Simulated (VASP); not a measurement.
Energy against volume of IrO2 (rutile). Level of theory: LDA (Ceperley-Alder, Perdew-Zunger), VASP's LDA PAW potentials (set 64) (plane waves; VASP 6.6.1). Settings: 520 eV cut-off, 7×7×10 Γ-centred mesh, first-order Methfessel-Paxton smearing of 0.10 eV, potentials Ir O.

Shape and ions are relaxed at each volume.

| V (Å³/atom) | E (eV/atom) |
|---|---|
| 9.776 | -8.09313 |
| 10.088 | -8.12484 |
| 10.400 | -8.13489 |
| 10.712 | -8.12664 |

**Question.** Fit these four points and predict the energy of the run at 11.024 Å³/atom.

**Answer.** A cubic in V^(−2/3), the third-order Birch-Murnaghan form, passes through the four points with V0 = 10.41 Å³/atom and B0 = 312 GPa, and gives -8.1029 eV/atom there. The run gave -8.1030 eV/atom, -0.1 meV/atom from the fit; all five points give B0 = 311 GPa.

The compound is IrO2 in the rutile structure. It was relaxed first.
